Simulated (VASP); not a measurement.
Data:

```
CELL_PARAMETERS angstrom
      2.82335     0.00000     0.00000
      0.00000     2.82335     0.00000
      0.00000     0.00000     4.05982
ATOMIC_POSITIONS crystal
  Ti 0.00000 0.00000 0.00000
  Al 0.50000 0.50885 0.50000
```

Computed with PBE GGA, VASP's PBE PAW potentials (set 64) (plane waves; VASP 6.6.1). Run with 480 eV cut-off, 12×12×8 Γ-centred mesh, first-order Methfessel-Paxton smearing of 0.10 eV, potentials Ti_sv Al.

Q: Give the force on each atom (eV/Å).

A: 
```tsv
atom	Fx	Fy	Fz
Ti1	0.000	0.112	0.000
Al2	0.000	-0.112	0.000
```

Q: Give the stress tensor in GPa (positive for a compressed cell).

A: 
```
0.28  0.00  0.00
0.00  0.27  0.00
0.00  0.00  0.28
```
The pressure is its mean diagonal, 0.27 GPa.

The compound is TiAl in the L1_0 structure. This cell was strained or had an atom moved on purpose. The electron count is odd and the run is not spin-polarised, which forces a metal.
